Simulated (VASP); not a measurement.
Level of theory: PBE GGA, VASP's PBE PAW potentials (set 64) (plane waves; VASP).

A VASP calculation is set up with these files.

### POSCAR
```
K2S
1
    0.0000000000     3.7050000000     3.7050000000
    3.7050000000     0.0000000000     3.7050000000
    3.7050000000     3.7050000000     0.0000000000
K S
2 1
Direct
  0.2500000000   0.2500000000   0.2500000000
  0.7500000000   0.7500000000   0.7500000000
  0.0000000000   0.0000000000   0.0000000000
```

### KPOINTS
```
Automatic mesh
0
Gamma
5 5 5
0 0 0
```

INCAR:
```
SYSTEM  =  K2S
PREC  =  Accurate; ENCUT  =  400; LREAL  =  .False.
LASPH  =  .True.
EDIFF  =  1E-6; NELM  =  100; ALGO  =  Normal
ISMEAR  =  0; SIGMA  =  0.05
GGA  =  PE
ISIF  =  2
LWAVE  =  .False.; LCHARG  =  .False.
```

POTCAR, in this order: K_sv S (PBE.64 set). Program: vasp_std.

Output of the run:

**OUTCAR**
```
 ion  position               nearest neighbor table
   1  0.250  0.250  0.250-   3 3.21   3 3.21   3 3.21   3 3.21   2 3.71   2 3.71   2 3.71   2 3.71
                             2 3.71   2 3.71
   2  0.750  0.750  0.750-   3 3.21   3 3.21   3 3.21   3 3.21   1 3.71   1 3.71   1 3.71   1 3.71
                             1 3.71   1 3.71
   3  0.000  0.000  0.000-   2 3.21   2 3.21   2 3.21   1 3.21   2 3.21   1 3.21   1 3.21   1 3.21
  LATTYP: Found a face centered cubic cell.
 ALAT       =     7.4100000000
 Subroutine PRICEL returns:
 Original cell was already a primitive cell.
 Subroutine GETGRP returns: Found 48 space group operations
The static configuration has the point symmetry O_h .
The dynamic configuration has the point symmetry O_h .
 Subroutine INISYM returns: Found 48 space group operations
 Subroutine IBZKPT returns following result:
 Found     10 irreducible k-points:

 Following reciprocal coordinates:
            Coordinates               Weight
  0.000000  0.000000  0.000000      1.000000
  0.200000  0.000000  0.000000      8.000000
  0.400000  0.000000  0.000000      8.000000
  0.200000  0.200000  0.000000      6.000000
  0.400000  0.200000  0.000000     24.000000
 -0.400000  0.200000  0.000000     24.000000
 -0.200000  0.200000  0.000000     12.000000
  0.400000  0.400000  0.000000      6.000000
 -0.400000  0.400000  0.000000     12.000000
 -0.400000  0.400000  0.200000     24.000000
   k-points           NKPTS =     10   k-points in BZ     NKDIM =     10   number of bands    NBANDS=     16
   number of dos      NEDOS =    301   number of ions     NIONS =      3
   total plane-waves  NPLWV =  46656
   dimension x,y,z NGX =    36 NGY =   36 NGZ =   36
   dimension x,y,z NGXF=    72 NGYF=   72 NGZF=   72
   ions per type =               2   1
   PREC   = accura    normal or accurate (medium, high low for compatibility)
   ISTART =      0    job   : 0-new  1-cont  2-samecut
   ICHARG =      2    charge: 1-file 2-atom 10-const
   ISPIN  =      1    spin polarized calculation?
   LNONCOLLINEAR =      F non collinear calculations
   LSORBIT =      F    spin-orbit coupling
   INIWAV =      1    electr: 0-lowe 1-rand  2-diag
   ENCUT  =  400.0 eV  29.40 Ry    5.42 a.u.   8.54  8.54  8.54*2*pi/ulx,y,z
   NELM   =    100;   NELMIN=  2; NELMDL= -5     # of ELM steps
   EDIFF  = 0.1E-05   stopping-criterion for ELM
   LREAL  =      F    real-space projection
   NLSPLINE    = F    spline interpolate recip. space projectors
   LMAXMIX     =    2 max onsite mixed and CHGCAR
   VOSKOWN=      0    Vosko Wilk Nusair interpolation
   EDIFFG = 0.1E-04   stopping-criterion for IOM
   NSW    =      0    number of steps for IOM
   NBLOCK =      1;   KBLOCK =      1    inner block; outer block
   IBRION =     -1    ionic relax: 0-MD 1-quasi-New 2-CG
   NFREE  =      0    steps in history (QN), initial steepest desc. (CG)
   ISIF   =      2    stress and relaxation
   ISYM   =      2    0-nonsym 1-usesym 2-fastsym
   TEIN   =    0.0    initial temperature
   TEBEG  =    0.0;   TEEND  =   0.0 temperature during run
   SMASS  =  -3.00    Nose mass-parameter (am)
   PSTRESS=    0.0 pullay stress
   NELECT =      24.0000    total number of electrons
   EFERMI =   0.00;   METHOD = LEGACY
   ISMEAR =     0;   SIGMA  =   0.05  broadening in eV -4-tet -1-fermi 0-gaus
   IALGO  =     38    algorithm
   LDIAG  =      T    sub-space diagonalisation (order eigenvalues)
   IMIX   =      4    mixing-type and parameters
     AMIX     =   0.40;   BMIX     =  1.00
     AMIX_MAG =   1.60;   BMIX_MAG =  1.00
     AMIN     =   0.10
   GGA     = PE    functional components
   VOSKOWN =     0    Vosko Wilk Nusair interpolation
   LHFCALC =     F    Hartree Fock is set to
   LHFONE  =     F    Hartree Fock one center treatment
   AEXX    =    0.0000 exact exchange contribution
   IVDW    =     0    specifies the selected vdW correction
...
```

**OSZICAR**
```
       N       E                     dE             d eps       ncg     rms          rms(c)
DAV:   1     0.139313141690E+03    0.13931E+03   -0.10018E+04   320   0.106E+03
DAV:   2     0.183418908483E+01   -0.13748E+03   -0.13644E+03   352   0.309E+02
DAV:   3    -0.105574642725E+02   -0.12392E+02   -0.12311E+02   600   0.687E+01
DAV:   4    -0.108528815703E+02   -0.29542E+00   -0.29537E+00   432   0.982E+00
DAV:   5    -0.108616355345E+02   -0.87540E-02   -0.87539E-02   520   0.129E+00    0.528E+00
DAV:   6    -0.948060553697E+01    0.13810E+01   -0.42046E+00   392   0.868E+00    0.471E+00
DAV:   7    -0.939979232194E+01    0.80813E-01   -0.10953E+00   408   0.382E+00    0.366E+00
DAV:   8    -0.941594414740E+01   -0.16152E-01   -0.21572E-01   368   0.205E+00    0.521E-01
DAV:   9    -0.941149833561E+01    0.44458E-02   -0.63770E-02   416   0.888E-01    0.487E-01
DAV:  10    -0.941669336986E+01   -0.51950E-02   -0.77365E-03   352   0.408E-01    0.904E-02
DAV:  11    -0.941693249520E+01   -0.23913E-03   -0.22288E-03   432   0.169E-01    0.349E-02
DAV:  12    -0.941718330249E+01   -0.25081E-03   -0.92647E-04   360   0.112E-01    0.467E-02
DAV:  13    -0.941717583140E+01    0.74711E-05   -0.73125E-05   448   0.300E-02    0.210E-02
DAV:  14    -0.941717425508E+01    0.15763E-05   -0.17508E-05   304   0.139E-02    0.436E-03
DAV:  15    -0.941717427092E+01   -0.15839E-07   -0.53999E-07   328   0.450E-03
   1 F= -.94171743E+01 E0= -.94171743E+01  d E =-.314051E-19
```

### OUTCAR
```
------------------------ aborting loop because EDIFF is reached ----------------------------------------
  FORCE on cell =-STRESS in cart. coord.  units (eV):
  Direction    XX          YY          ZZ          XY          YZ          ZX
  --------------------------------------------------------------------------------------
  Total        0.2903564      0.2903564      0.2903564     -0.0000000      0.0000000      0.0000000
  in kB        4.5734855      4.5734855      4.5734855     -0.0000000      0.0000000      0.0000000
  external PRESSURE =       4.5734855 kB  Pullay stress =       0.0000000 kB
  volume of cell :      101.72
      direct lattice vectors                 reciprocal lattice vectors
     0.000000000  3.705000000  3.705000000    -0.134952767  0.134952767  0.134952767
     3.705000000  0.000000000  3.705000000     0.134952767 -0.134952767  0.134952767
     3.705000000  3.705000000  0.000000000     0.134952767  0.134952767 -0.134952767
  FREE ENERGIE OF THE ION-ELECTRON SYSTEM (eV)
  ---------------------------------------------------
  free  energy   TOTEN  =        -9.4171742709 eV

  energy  without entropy=       -9.4171742709  energy(sigma->0) =       -9.41717427
```
(Selected blocks of OUTCAR.)

File OUTCAR:
```
 val. band max:       -0.3632508135   @ k =  -0.4000   0.4000   0.0000

 cond. band min:       2.0203797693   @ k =   0.0000   0.0000   0.0000


 Fermi energy:        -0.0504598172

 k-point     1 :       0.0000    0.0000    0.0000
  band No.  band energies     occupation
      1     -29.5778      2.00000
      2     -29.4962      2.00000
      3     -13.1707      2.00000
      4     -13.1707      2.00000
      5     -13.1707      2.00000
      6     -12.9346      2.00000
      7     -12.9346      2.00000
      8     -12.9346      2.00000
      9      -9.9671      2.00000
     10      -0.5473      2.00000
     11      -0.5473      2.00000
     12      -0.5473      2.00000
     13       2.0204      0.00000
     14       5.1109      0.00000
     15       5.1109      0.00000
     16       7.1116      0.00000

 k-point     2 :       0.2000    0.0000    0.0000
  band No.  band energies     occupation
      1     -29.5697      2.00000
      2     -29.5037      2.00000
      3     -13.1627      2.00000
      4     -13.1510      2.00000
      5     -13.1510      2.00000
      6     -12.9920      2.00000
      7     -12.9599      2.00000
      8     -12.9599      2.00000
      9      -9.8953      2.00000
     10      -0.7717      2.00000
     11      -0.5035      2.00000
     12      -0.5035      2.00000
     13       2.7612      0.00000
     14       5.1739      0.00000
     15       5.1739      0.00000
     16       6.3821      0.00000

 k-point     3 :       0.4000    0.0000    0.0000
  band No.  band energies     occupation
      1     -29.5487      2.00000
      2     -29.5236      2.00000
      3     -13.1582      2.00000
      4     -13.0967      2.00000
      5     -13.0967      2.00000
      6     -13.0701      2.00000
      7     -13.0232      2.00000
      8     -13.0232      2.00000
      9      -9.7876      2.00000
     10      -0.9532      2.00000
     11      -0.4320      2.00000
     12      -0.4320      2.00000
     13       3.9459      0.00000
...
```

The compound is K2S in the antifluorite structure. The cell was not relaxed at this level.
